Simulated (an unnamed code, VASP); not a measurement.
# Sn2C: VASP beside the unnamed code

One calculation is typed for both programs; each brings its own data sets and cutoff. How far apart do they land? The cell is generated by rule, not measured, and may not be a known phase. The cell is taken from a series of runs on this material, whose earlier steps may have relaxed, scaled, displaced or heated it; both programs get it as it stands.

Main program and level: unnamed code; plane waves, with VASP 6.6.1 beside it; single point at PBEsol.

The structure was built from a prototype and need not be the compound's stable phase.

### 1. Starting point

Symmetry: Ibam, No. 72, orthorhombic system. The conventional cell has a = 7.101 Å, b = 10.043 Å, c = 7.101 Å, α = 90.00°, β = 90.00°, γ = 90.00°. C has 4 Sn at 2.12 to 2.23 Å nearest. Nearest to Sn lie 2 C at 2.12 to 2.23 Å. Sn has 2 C at 2.19 Å nearest. Farther neighbours are not listed.

### 2. VASP: single point, PBEsol

A single point gives forces, pressure and levels at one fixed geometry, so differences don't come from the geometry; what else differs is listed under the comparison.

Lines of VASP's logs that name or quote its potential files are left out.

Input file INCAR:

```
SYSTEM = Sn2C
PREC = Accurate
ENCUT = 600
EDIFF = 1E-06
NELM = 120
ISMEAR = 1
SIGMA = 0.2
LREAL = .FALSE.
ALGO = Normal
GGA = PS
NBANDS = 79
LORBIT = 11
LWAVE = .FALSE.
LCHARG = .FALSE.
ISIF = 2
LASPH = .TRUE.
GGA_COMPAT = .FALSE.
KPAR = 2
```

Input file POSCAR:

```
Sn2C
1.0
    5.0213021337      5.0213021337      0.0000000000
    5.0213021337      0.0000000000      5.0213021337
    5.0213021337      0.0000000000     -5.0213021337
C Sn
4 8
Direct
    0.0000000000      0.9802850044      1.0000000000
    0.0000000000      0.5197149956      0.5000000000
    0.5000000000      0.2302850044      0.7500000000
    0.5000000000      0.7697149956      0.2500000000
    0.2324877568      0.1321898009      0.8837561216
    0.2675122432      0.6178101991      0.3662438784
    0.7500000000      0.1409459225      0.8750000000
    0.7500000000      0.6090540775      0.3750000000
    0.2675122432      0.6146775577      0.8662438784
    0.2324877568      0.1353224423      0.3837561216
    0.7500000000      0.1409459225      0.3750000000
    0.7500000000      0.6090540775      0.8750000000
```

Input file KPOINTS:

```
Automatic mesh
0
Gamma
8 8 8
0 0 0
```

Potentials, in the order of the species: C and Sn_d (PBE family, release 64).

Command:

```sh
mpirun -np 2 vasp_std
```

Numbers of over 12 decimals in the logs are rounded to 6 here.

Output:

```text
[banner, memory and clock lines left out]
running    2 mpi-ranks, on    1 nodes
 distrk:  each k-point on    1 cores,    2 groups
 distr:  one band on    1 cores,    1 groups

 POSCAR found type information on POSCAR C Sn
 POSCAR found :  2 types and      12 ions
|                                                                             |
|               ----> ADVICE to this user running VASP <----                  |
|                                                                             |
|     You enforced a specific xc type in the INCAR file but a different       |
|     [... a line on the potential file left out ...]
|     I HOPE YOU KNOW WHAT YOU ARE DOING!                                     |
|                                                                             |

 LDA part: xc-table for (Slater+PW92), standard interpolation
 POSCAR, INCAR and KPOINTS ok, starting setup
 FFT: planning ... GRIDC
 FFT: planning ... GRID_SOFT
 FFT: planning ... GRID
 WAVECAR not read
 entering main loop
       N       E                     dE             d eps       ncg     rms          rms(c)
DAV:   1     0.173088902577E+04    0.17309E+04   -0.62970E+04 16250   0.271E+03
DAV:   2     0.292380172871E+03   -0.14385E+04   -0.13951E+04 15010   0.796E+02
DAV:   3    -0.293406398315E+02   -0.32172E+03   -0.30758E+03 15941   0.267E+02
DAV:   4    -0.635144644744E+02   -0.34174E+02   -0.32703E+02 18037   0.840E+01
DAV:   5    -0.651448099471E+02   -0.16303E+01   -0.16036E+01 17260   0.176E+01    0.141E+01
DAV:   6    -0.584637786771E+02    0.66810E+01   -0.23138E+01 19796   0.205E+01    0.577E+00
DAV:   7    -0.586624799554E+02   -0.19870E+00   -0.50491E+00 16974   0.779E+00    0.355E+00
DAV:   8    -0.586271766926E+02    0.35303E-01   -0.11072E+00 20256   0.363E+00    0.122E+00
DAV:   9    -0.585826283141E+02    0.44548E-01   -0.15484E-01 18050   0.191E+00    0.230E-01
DAV:  10    -0.585858300874E+02   -0.32018E-02   -0.35647E-02 16674   0.879E-01    0.109E-01
DAV:  11    -0.585859086025E+02   -0.78515E-04   -0.15575E-03 19795   0.370E-01    0.597E-02
DAV:  12    -0.585858977063E+02    0.10896E-04   -0.18913E-04 21760   0.797E-02    0.194E-02
DAV:  13    -0.585859015638E+02   -0.38575E-05   -0.41678E-05 18784   0.303E-02    0.140E-02
DAV:  14    -0.585858978214E+02    0.37424E-05   -0.85470E-06 15124   0.163E-02    0.455E-03
DAV:  15    -0.585858976173E+02    0.20403E-06   -0.25772E-06 12483   0.955E-03
   1 F= -.58585898E+02 E0= -.58585774E+02  d E =-.370886E-03
```

OUTCAR, selected parts (step 2):

```text
ion  position               nearest neighbor table
   1  0.000  0.980  0.000-   9 2.12  11 2.19   7 2.19   5 2.23
   2  0.000  0.520  0.500-   6 2.12  12 2.19   8 2.19  10 2.23
   3  0.500  0.230  0.750-   5 2.12  11 2.19   7 2.19   9 2.23
   4  0.500  0.770  0.250-  10 2.12  12 2.19   8 2.19   6 2.23
   5  0.232  0.132  0.884-   3 2.12   1 2.23   7 3.43  11 3.43   8 3.44  12 3.44  10 3.55  10 3.55
                             9 3.55   9 3.55  12 3.66   8 3.66   7 3.68  11 3.68
   6  0.268  0.618  0.366-   2 2.12   4 2.23   8 3.43  12 3.43  11 3.44   7 3.44   9 3.55   9 3.55
                            10 3.55  10 3.55   7 3.66  11 3.66  12 3.68   8 3.68
   7  0.750  0.141  0.875-   1 2.19   3 2.19  12 3.32   9 3.43   5 3.43  10 3.44   6 3.44  11 3.55
                            11 3.55   6 3.66  10 3.66   9 3.68   5 3.68
   8  0.750  0.609  0.375-   2 2.19   4 2.19  11 3.32  10 3.43   6 3.43   5 3.44   9 3.44  12 3.55
                            12 3.55   9 3.66   5 3.66  10 3.68   6 3.68
   9  0.268  0.615  0.866-   1 2.12   3 2.23   7 3.43  11 3.43   8 3.44  12 3.44   6 3.55   6 3.55
                             5 3.55   5 3.55   8 3.66  12 3.66  11 3.68   7 3.68
  10  0.232  0.135  0.384-   4 2.12   2 2.23   8 3.43  12 3.43  11 3.44   7 3.44   5 3.55   5 3.55
                             6 3.55   6 3.55  11 3.66   7 3.66   8 3.68  12 3.68
  11  0.750  0.141  0.375-   1 2.19   3 2.19   8 3.32   5 3.43   9 3.43   6 3.44  10 3.44   7 3.55
                             7 3.55   6 3.66  10 3.66   9 3.68   5 3.68
  12  0.750  0.609  0.875-   2 2.19   4 2.19   7 3.32   6 3.43  10 3.43   9 3.44   5 3.44   8 3.55
                             8 3.55   9 3.66   5 3.66  10 3.68   6 3.68

  LATTYP: Found a face centered cubic cell.
 ALAT       =    10.0426042674

 Subroutine GETGRP returns: Found  8 space group operations
 (whereof  2 operations were pure point group operations)

The static configuration has the point symmetry C_1h.
 The point group associated with its full space group is D_2h.

 Found     95 irreducible k-points:

   k-points           NKPTS =     95   k-points in BZ     NKDIM =     95   number of bands    NBANDS=     79

   dimension x,y,z NGX =    60 NGY =   60 NGZ =   60
   dimension x,y,z NGXF=   120 NGYF=  120 NGZF=  120

   ENCUT  =  600.0 eV  44.10 Ry    6.64 a.u.  14.18 14.18 14.18*2*pi/ulx,y,z

   NELECT =     128.0000    total number of electrons

 k-points in reciprocal lattice and weights: Automatic mesh
   0.00000000  0.00000000  0.00000000       0.002
   0.12500000  0.00000000  0.00000000       0.004
   0.12500000  0.12500000  0.12500000       0.008
   0.25000000  0.00000000  0.00000000       0.004
   0.25000000  0.25000000  0.25000000       0.008
   0.37500000  0.00000000  0.00000000       0.004
   0.37500000  0.37500000  0.37500000       0.008
   0.50000000  0.00000000  0.00000000       0.002
   0.50000000  0.50000000  0.50000000       0.004
[...]
-0.25000000  0.25000000  0.25000000       0.008
   0.25000000  0.50000000  0.50000000       0.004

 average (electrostatic) potential at core
       1 -48.2999       2 -48.2999       3 -48.2999       4 -48.2999       5 -99.4383
       6 -99.4383       7 -99.4418       8 -99.4418       9 -99.4383      10 -99.4383
      11 -99.4418      12 -99.4418

 E-fermi :   7.4035

 k-point     1 :       0.0000    0.0000    0.0000
  band No.  band energies     occupation
    ...
     59       4.0916      2.00000
     60       6.9007      2.00217
     61       6.9329      2.00435
     62       6.9881      2.01237
     63       7.4581      0.55669
     64       8.4932     -0.00000
     65       8.6172     -0.00000
     66       8.6398     -0.00000
     67       9.0943     -0.00000
     68       9.2209     -0.00000
    ...

 k-point     2 :       0.1250    0.0000    0.0000
  band No.  band energies     occupation
    ...
     58       4.4408      2.00000
     59       4.5257      2.00000
     60       5.9505      2.00000
     61       6.8612      2.00086
     62       6.9136      2.00289
     63       7.9317     -0.00121
     64       8.3483     -0.00000
     65       8.3517     -0.00000
     66       8.5631     -0.00000
     67       8.6947     -0.00000
    ...

 k-point     3 :       0.1250    0.1250    0.1250
  band No.  band energies     occupation
    ...
     58       4.4306      2.00000
     59       4.4538      2.00000
     60       5.9856      2.00000
     61       6.8273      2.00036
     62       6.8902      2.00171
     63       8.0693     -0.00003
     64       8.3491     -0.00000
     65       8.3708     -0.00000
     66       8.5381     -0.00000
     67       8.5879     -0.00000
    ...

  Total       -0.5889672      0.9801765     -0.5889672      0.0000000      0.0000000      0.9593276
  in kB       -3.7266843      6.2020580     -3.7266843      0.0000000      0.0000000      6.0701367
  external PRESSURE =      -0.4171035 kB  Pullay stress =       0.0000000 kB

  energy-cutoff  :      600.00
  volume of cell :      253.21
      direct lattice vectors                 reciprocal lattice vectors
     5.021302134  5.021302134  0.000000000     0.000000000  0.199151529  0.000000000
     5.021302134  0.000000000  5.021302134     0.099575765 -0.099575765  0.099575765
     5.021302134  0.000000000 -5.021302134     0.099575765 -0.099575765 -0.099575765

 POSITION                                       TOTAL-FORCE (eV/Angst)
 -----------------------------------------------------------------------------------
      4.92231      0.00000      4.92231         0.096124     -0.265560      0.096124
      5.12030      0.00000      0.09899        -0.096124     -0.265560     -0.096124
      7.43296      2.51065     -2.60965         0.096124      0.265560      0.096124
      7.63095      2.51065      2.60965        -0.096124      0.265560     -0.096124
      6.26876      1.16739     -3.77384        -0.120655     -0.585148     -0.120655
      6.28449      1.34326      1.26319         0.120655      0.585148      0.120655
      8.86735      3.76598     -3.68591         0.361854      0.000000      0.361854
      8.70721      3.76598      1.17526        -0.361854      0.000000     -0.361854
      8.77941      1.34326     -1.26319        -0.120655      0.585148     -0.120655
      3.77384      1.16739     -1.24746         0.120655     -0.585148      0.120655
      6.35670      3.76598     -1.17526         0.361854      0.000000      0.361854
     11.21786      3.76598     -1.33539        -0.361854      0.000000     -0.361854
 -----------------------------------------------------------------------------------
    total drift:                                0.000000     -0.000000      0.000000

  FREE ENERGIE OF THE ION-ELECTRON SYSTEM (eV)
  ---------------------------------------------------
  free  energy   TOTEN  =       -58.5858976173 eV

  energy  without entropy=      -58.5855267318  energy(sigma->0) =      -58.58577399

 total charge
# of ion       s       p       d       tot
------------------------------------------
    1        0.936   1.345   0.000   2.281
    2        0.936   1.345   0.000   2.281
    3        0.936   1.345   0.000   2.281
    4        0.936   1.345   0.000   2.281
    5        1.169   1.072  10.042  12.283
    6        1.169   1.072  10.042  12.283
    7        1.173   1.061  10.039  12.273
    8        1.173   1.061  10.039  12.273
    9        1.169   1.072  10.042  12.283
   10        1.169   1.072  10.042  12.283
   11        1.173   1.061  10.039  12.273
   12        1.173   1.061  10.039  12.273
--------------------------------------------------
tot         13.110  13.913  80.324 107.347

[... 3 further parts left out ...]
```

The run ends at a pressure of -0.04 GPa, with forces up to 0.61 eV/Å.

### 3. The unnamed code: single point, PBEsol

The unnamed code runs on its default PAW (the set named soft_2) files.

The same cell, functional, mesh and smearing now go to the unnamed code, which takes its cutoff from its data sets.

Input file input.yaml:

```yaml
crystal:
  lattice:
    - [5.0213021337, 5.0213021337, 0.0]
    - [5.0213021337, 0.0, 5.0213021337]
    - [5.0213021337, 0.0, -5.0213021337]
  atoms:
    - { symbol: C, position: [0.0, -0.0197149956, 0.0] }
    - { symbol: C, position: [0.0, 0.5197149956, 0.5] }
    - { symbol: C, position: [0.5, 0.2302850044, 0.75] }
    - { symbol: C, position: [0.5, 0.7697149956, 0.25] }
    - { symbol: Sn, position: [0.2324877568, 0.1321898009, 0.8837561216] }
    - { symbol: Sn, position: [0.2675122432, 0.6178101991, 0.3662438784] }
    - { symbol: Sn, position: [0.75, 0.1409459225, 0.875] }
    - { symbol: Sn, position: [0.75, 0.6090540775, 0.375] }
    - { symbol: Sn, position: [0.2675122432, 0.6146775577, 0.8662438784] }
    - { symbol: Sn, position: [0.2324877568, 0.1353224423, 0.3837561216] }
    - { symbol: Sn, position: [0.75, 0.1409459225, 0.375] }
    - { symbol: Sn, position: [0.75, 0.6090540775, 0.875] }
kpoints:
  mp_grid: { grid: [8, 8, 8] }
hamiltonian:
  xc: pbesol
scf:
  occupations: { method: methfessel_paxton, width: 0.2 }
output:
  forces: true
  stress: true
  eigenvalues: true
```

Command:

```sh
dft run input.yaml --threads 8 --pin off --max-ram 14336MiB --backend cpu --events-out ev --progress --plain --runs-dir out
```

Output:

```text
Engine: dft, aarch64-unknown-linux-gnu
Pseudopotentials: kind: paw
Pseudopotential: C, paw, valence charge 4, recommended cutoff 420 eV (normal), C.paw
Pseudopotential: Sn, paw, valence charge 14, recommended cutoff 420 eV (normal), Sn.paw
Functional definition: PBEsol
  exchange = pbesol_x
  correlation = pbesol_c
Crystal: 12 atoms, lattice volume = 253.209 Å³
Basis set: ecut = 420 eV, 4957 PW (Γ), exchange–correlation on 96×96×96 points (8 copies of the dense FFT grid, shifted against one another)
Bands: 77, of which v1, the nominal top of the filled ones, is band 64 counted from 1 (63 counted from 0)
Symmetry: 8 space group operations
Space group: Ibam (ITA 72), of the structure as read, at distance tolerance 6.3e-5 Å
k-points: 95 of 512
Non-local potential: C, projectors of the file, l = 0: 2, l = 1: 2, l = 2: 1
Non-local potential: Sn, projectors of the file, l = 0: 2, l = 1: 2, l = 2: 2, l = 3: 2
PAW form: soft (Blöchl's): semilocal exchange-correlation on the pseudo side does not see the compensation charge
PAW frozen core: C, regenerated for the run's functional, and the local potential with it (the file was generated under x = pbe(κ = 0.804, μ = 0.219515), c = pbe(β = 0.066725))
PAW frozen core: Sn, regenerated for the run's functional, and the local potential with it (the file was generated under x = pbe(κ = 0.804, μ = 0.219515), c = pbe(β = 0.066725))
PAW one-centre angular grid: C, 110 points (default); XC on 64 Gauss nodes
PAW one-centre angular grid: Sn, 590 points (default); XC on 64 Gauss nodes
Initial density: superposition of atomic densities (neutral atoms: chi_scale 0, normalization atom), corrected by the library's trained network
Initial wavefunctions: pseudopotential atomic-orbital guess
Functional: x = pbesol(κ = 0.804, μ = 0.123457), c = pbesol(β = 0.046)
SCF iter   1: F=—  HF=-48571.112888 eV  |F-HF|=—  |Δ(HF+E_count)|=         —  Δρ=1.44e-2  dr2=8.74e-1  ethr=1.77e-3  ⟨swp⟩=7.6  Hψ=31046  notcnv=0
preconditioner: auto → Kerker (q_TF=auto, 2.435 Å⁻¹)  [metal: Δε(μ)=0.006 eV  Ē_g=17.619 eV  σ=0.200 eV  W_gap=0.02  n_scr=58 (ndim 8)  ℏωp=26.4 eV  f_vac=0.000  D(μ)=4.87/eV (n_scr^D=26)]
SCF iter   2: F=—  HF=-48570.954774 eV  |F-HF|=—  |Δ(HF+E_count)|=   1.58e-1  S|Δr|=    0.00e0  Δρ=6.37e-3  dr2=1.96e-1  ethr=6.83e-4  ⟨swp⟩=1.7  Hψ=8576  notcnv=0  defer=2
SCF iter   3: F=—  HF=-48570.912974 eV  |F-HF|=—  |Δ(HF+E_count)|=   4.18e-2  S|Δr|=    0.00e0  Δρ=1.15e-3  dr2=3.48e-3  ethr=1.53e-4  ⟨swp⟩=2.0  Hψ=9101  notcnv=0  defer=2
SCF iter   4: F=—  HF=-48570.912506 eV  |F-HF|=—  |Δ(HF+E_count)|=   4.68e-4  S|Δr|=    0.00e0  Δρ=2.29e-4  dr2=2.25e-4  ethr=2.72e-6  ⟨swp⟩=2.0  Hψ=9296  notcnv=0  defer=2
SCF iter   5: F=—  HF=-48570.912475 eV  |F-HF|=—  |Δ(HF+E_count)|=   3.11e-5  S|Δr|=    0.00e0  Δρ=8.91e-5  dr2=2.24e-5  ethr=1.76e-7  ⟨swp⟩=3.0  Hψ=14014  notcnv=0  defer=2
SCF iter   6: F=—  HF=-48570.912421 eV  |F-HF|=—  |Δ(HF+E_count)|=   5.44e-5  S|Δr|=    0.00e0  Δρ=1.74e-5  dr2=9.83e-7  ethr=1.75e-8  ⟨swp⟩=2.0  Hψ=13004  notcnv=0  defer=151
SCF iter   7: F=-48570.912420 eV  HF=-48570.912420 eV  |F-HF|=2.42e-8  |Δ(HF+E_count)|=   1.95e-7  S|Δr|=    0.00e0  Δρ=4.20e-6  dr2=6.80e-8  ethr=7.81e-11  ⟨swp⟩=12.0  Hψ=38016  notcnv=0
SCF 1 converged in 7 iterations: F = -48570.912420 eV  dr2 = 6.80e-8
  greatest PAW one-centre occupation: 0.992 electrons in one spin orbital (limit 2), on the Sn atom at site 11 (counted from 0), in its partial waves of l = 2
SCF converged after 7 iterations
Stability not checked: this state was not tested for a lower state beside it, because cold or Methfessel-Paxton smearing, or corrected tetrahedra, fill the levels in a way that the test cannot read (fill_not_monotonic; see scf.lower_state_search)
Free energy (F): -48570.912420 eV
Harris-Foulkes:  -48570.912420 eV  (|F-HF|=2.42e-8)
Internal energy: -48570.911990 eV  (E = F + TS)
E sigma→0 (E₀):  -48570.912313 eV
Entropy (-TS):   -0.000430 eV (-0.036 meV/atom)
Fermi energy:    10.091384 eV
--- Per-component energies (eV) ---
  E_band       = -690.741805
  E_kinetic    = 1833.522993
  E_local      = -7516.817147  (includes V_loc(G=0)·N_el)
  E_nonlocal   = -128.853608
  E_hartree    = 4501.922300
  E_xc         = -3215.643902
  E_vxc        = -1001.777914  (∫ρ·V_xc dr)
  E_paw        = -32911.745332  (= ΣΔE_a)
  E_vpaw       = -2880.676557  (= ΣTr[D̂ρ^β])
  E_aug_tail   = 0.000016  (compensation charges beyond the density's cutoff)
  E_ewald      = -11135.660430
  E_core_change = 2.363120  (= ΣΔE_core)
  E_smearing   = -0.000430  (= −TS)
  E_closure    = -0.000000  (closes the sum)
  Σ components = -48570.912420   (vs F -48570.912420, Δ=0.00e0)
--- Forces (eV/Å), atoms counted from 1 ---
  atom   1  C      0.09818737    -0.26984128     0.09818737
  atom   2  C     -0.09818737    -0.26984128    -0.09818737
  atom   3  C      0.09818737     0.26984128     0.09818737
  atom   4  C     -0.09818737     0.26984128    -0.09818737
  atom   5  Sn    -0.12364105    -0.59115565    -0.12364105
  atom   6  Sn     0.12364105     0.59115565     0.12364105
  atom   7  Sn     0.36369309     0.00000000     0.36369309
  atom   8  Sn    -0.36369309     0.00000000    -0.36369309
  atom   9  Sn    -0.12364105     0.59115565    -0.12364105
  atom  10  Sn     0.12364105    -0.59115565     0.12364105
  atom  11  Sn     0.36369309     0.00000000     0.36369309
  atom  12  Sn    -0.36369309     0.00000000    -0.36369309
  max |Σ_I F_I| component: 1.11e-16 eV/Å
--- Stress (GPa, compression-positive) ---
       -0.312293       0.000000       0.616257
        0.000000       0.686964      -0.000000
        0.616257       0.000000      -0.312293
  P = ⅓ Tr σ = 0.0208 GPa (0.208 kbar)
--- Band table (eV; the first three rows and the last of 95) ---
  k-point 0: bands = [... 60 lower, 9.6217, 9.6772, 10.1405, 11.1761, 11.3017, 11.3227, 11.7873, 11.9127, ... 9 higher]
  k-point 1: bands = [... 60 lower, 9.5717, 9.5756, 10.7936, 10.9485, 11.1636, 11.1717, 11.2499, 11.5322, ... 9 higher]
  k-point 2: bands = [... 60 lower, 9.4337, 9.4406, 10.2323, 10.4648, 10.7120, 10.9131, 10.9703, 11.2700, ... 9 higher]
  k-point 94: bands = [... 60 lower, 8.5105, 9.0185, 9.7598, 10.1445, 10.6213, 10.8053, 11.2055, 11.4519, ... 9 higher]
```

Run time: 12 s. Hardware: 8 threads of Arm Neoverse V2, shared host; peak memory 2 GiB.

The run ends at a pressure of 0.02 GPa, with forces up to 0.62 eV/Å.

### 4. Differences

Known differences besides the potentials themselves: the cutoff is 420 eV in the unnamed code and 600 eV in VASP; the unnamed code makes its cores anew for this functional, VASP keeps those of its PBE data sets. Total energies have different zeros and are not compared.

Both answers:

```csv
quantity,unnamed code,VASP,difference
pressure (GPa),0.02,-0.04,+0.06
```

Forces on 7 of the 12 atoms, those with the largest forces and the largest differences (eV/Å; atoms numbered as in POSCAR):

```csv
atom,"unnamed code x, y, z","VASP x, y, z"
Sn5,"-0.124, -0.591, -0.124","-0.121, -0.585, -0.121"
Sn6,"0.124, 0.591, 0.124","0.121, 0.585, 0.121"
Sn7,"0.364, 0.000, 0.364","0.362, 0.000, 0.362"
Sn9,"-0.124, 0.591, -0.124","-0.121, 0.585, -0.121"
Sn10,"0.124, -0.591, 0.124","0.121, -0.585, 0.121"
Sn11,"0.364, 0.000, 0.364","0.362, 0.000, 0.362"
Sn12,"-0.364, 0.000, -0.364","-0.362, 0.000, -0.362"
```

The forces differ by 3.1 meV/Å r.m.s., which is 1.1 % of the r.m.s. force of 0.28 eV/Å (both taken over all components).

### 5. Summary of results

| Property | Result |
| --- | --- |
| r.m.s. force difference (single point, PBEsol) | 1.1 % of the r.m.s. force |

What this shows: The r.m.s. force difference is 1.1 % of the r.m.s. force (single point, PBEsol), within the 3 % picked in this series as the mark of a large difference. Such differences can come from data sets, numerical settings and the points named under the comparisons, not from the functional's error against experiment.

[Lines on the potential files, build, host, timing and source positions are cut from VASP's logs without a mark.]

[Logs are printed without paths, hosts, clocks, repeated set-up lines and the standing remarks that a program may print on its own settings, such as how far it seeks lower states.]

[Hosts, paths, dates, database ids (printed as entryN), source tags and the programs' standing remarks are cut or masked in the printed files.]
